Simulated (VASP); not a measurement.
These are PBE GGA with D3 dispersion (Becke-Johnson damping), VASP's PBE PAW potentials (set 64) (plane waves; VASP) values and carry that method's errors.

The input files of a VASP run:

**POSCAR**
```
Ir
2.7170070
  0.0000000000   0.7071067707   0.7071067707
  0.7071067707   0.0000000000   0.7071067707
  0.7071067707   0.7071067707   0.0000000000
Ir
1
Cartesian
  0.0000000000   0.0000000000   0.0000000000
```

### INCAR
```
ALGO=Normal
EDIFF=1E-7
ENCUT=400
GGA=PE
ICHARG=11
ISMEAR=0
IVDW=12
LASPH=.TRUE.
LCHARG=.FALSE.
LMAXMIX=6
LORBIT=11
LREAL=.FALSE.
LWAVE=.FALSE.
NELM=100
PREC=Accurate
SIGMA=0.05
SYSTEM=Ir
```

KPOINTS:
```
k-points along high-symmetry lines
15
Line-mode
Reciprocal
  0.000000   0.000000   0.000000 ! GAMMA
  0.500000   0.000000   0.500000 ! X

  0.500000   0.000000   0.500000 ! X
  0.625000   0.250000   0.625000 ! U

  0.375000   0.375000   0.750000 ! K
  0.000000   0.000000   0.000000 ! GAMMA

  0.000000   0.000000   0.000000 ! GAMMA
  0.500000   0.500000   0.500000 ! L

  0.500000   0.500000   0.500000 ! L
  0.500000   0.250000   0.750000 ! W

  0.500000   0.250000   0.750000 ! W
  0.500000   0.000000   0.500000 ! X
```

POTCAR, in this order: Ir (PBE.64 set). Program: vasp_std. Read from the step before: CHGCAR.

The run wrote:

### OUTCAR
```
 ion  position               nearest neighbor table
   1  0.000  0.000  0.000-
  LATTYP: Found a face centered cubic cell.
 ALAT       =     3.8424280916
 Subroutine PRICEL returns:
 Original cell was already a primitive cell.
 Subroutine GETGRP returns: Found 48 space group operations
The static configuration has the point symmetry O_h .
The dynamic configuration has the point symmetry O_h .
 Subroutine INISYM returns: Found 48 space group operations
   k-points           NKPTS =     90   k-points in BZ     NKDIM =     90   number of bands    NBANDS=      8
   number of dos      NEDOS =    301   number of ions     NIONS =      1
   total plane-waves  NPLWV =   5832
   dimension x,y,z NGX =    18 NGY =   18 NGZ =   18
   dimension x,y,z NGXF=    36 NGYF=   36 NGZF=   36
   ions per type =               1
   PREC   = accura    normal or accurate (medium, high low for compatibility)
   ISTART =      0    job   : 0-new  1-cont  2-samecut
   ICHARG =     11    charge: 1-file 2-atom 10-const
   ISPIN  =      1    spin polarized calculation?
   LNONCOLLINEAR =      F non collinear calculations
   LSORBIT =      F    spin-orbit coupling
   INIWAV =      1    electr: 0-lowe 1-rand  2-diag
   ENCUT  =  400.0 eV  29.40 Ry    5.42 a.u.   4.43  4.43  4.43*2*pi/ulx,y,z
   NELM   =    100;   NELMIN=  2; NELMDL= -5     # of ELM steps
...
```

OSZICAR:
```
       N       E                     dE             d eps       ncg     rms          rms(c)
DAV:   1     0.365604541023E+02    0.36560E+02   -0.38677E+03  1536   0.816E+02
DAV:   2    -0.823836052072E+01   -0.44799E+02   -0.41578E+02  1472   0.191E+02
DAV:   3    -0.876334648496E+01   -0.52499E+00   -0.52315E+00  2112   0.275E+01
DAV:   4    -0.876594866383E+01   -0.26022E-02   -0.26015E-02  1792   0.137E+00
DAV:   5    -0.876597694777E+01   -0.28284E-04   -0.28284E-04  2176   0.912E-02
DAV:   6    -0.876597760045E+01   -0.65267E-06   -0.65150E-06  1840   0.782E-03
DAV:   7    -0.876597761749E+01   -0.17048E-07   -0.18313E-07  2048   0.102E-03
   1 F= -.94991660E+01 E0= -.94982850E+01  d E =-.176195E-02
```

### OUTCAR
```
 val. band max:       10.8152043752   @ k =   0.5268   0.0536   0.5268

 cond. band min:      10.8502569550   @ k =   0.3929   0.0000   0.3929



 k-point     1 :       0.0000    0.0000    0.0000
  band No.  band energies     occupation
      1      -0.7293      2.00000
      2       6.4903      2.00000
      3       6.4903      2.00000
      4       6.4903      2.00000
      5       9.1687      2.00000
      6       9.1687      2.00000
      7      24.6926      0.00000
      8      30.2653      0.00000

 k-point     2 :       0.0357    0.0000    0.0357
  band No.  band energies     occupation
      1      -0.6533      2.00000
      2       6.4313      2.00000
      3       6.5330      2.00000
      4       6.5330      2.00000
      5       9.1011      2.00000
      6       9.1911      2.00000
      7      24.8255      0.00000
      8      29.9946      0.00000

 k-point     3 :       0.0714    0.0000    0.0714
  band No.  band energies     occupation
      1      -0.4279      2.00000
      2       6.2612      2.00000
      3       6.6605      2.00000
      4       6.6605      2.00000
      5       8.9053      2.00000
      6       9.2577      2.00000
      7      25.2156      0.00000
      8      29.4299      0.00000

 k-point     4 :       0.1071    0.0000    0.1071
  band No.  band energies     occupation
      1      -0.0616      2.00000
      2       5.9981      2.00000
      3       6.8718      2.00000
      4       6.8718      2.00000
      5       8.6029      2.00000
      6       9.3662      2.00000
      7      25.8398      0.00000
      8      28.8883      0.00000

 k-point     5 :       0.1429    0.0000    0.1429
  band No.  band energies     occupation
      1       0.4293      2.00000
      2       5.6673      2.00000
      3       7.1646      2.00000
      4       7.1646      2.00000
      5       8.2297      2.00000
      6       9.5129      2.00000
      7      26.6642      0.00000
      8      28.4962      0.00000
...
```

Ir is a metal: the "val. band max" and "cond. band min" printed above are only the levels next to the Fermi level at the sampled k-points, not the edges of a gap. The Fermi level and occupations here come from the k-points of the path alone, so take the Fermi level from the self-consistent run on a regular mesh.

The density is held fixed in this step, so its total energy and stress have no physical meaning. Unless said otherwise, spin-orbit coupling is left out, though it shifts the bands of the heavy elements here.

The structure comes from a measured Ir entry (Fm-3m) of the Crystallography Open Database, whose conditions weren't checked. It was relaxed first.
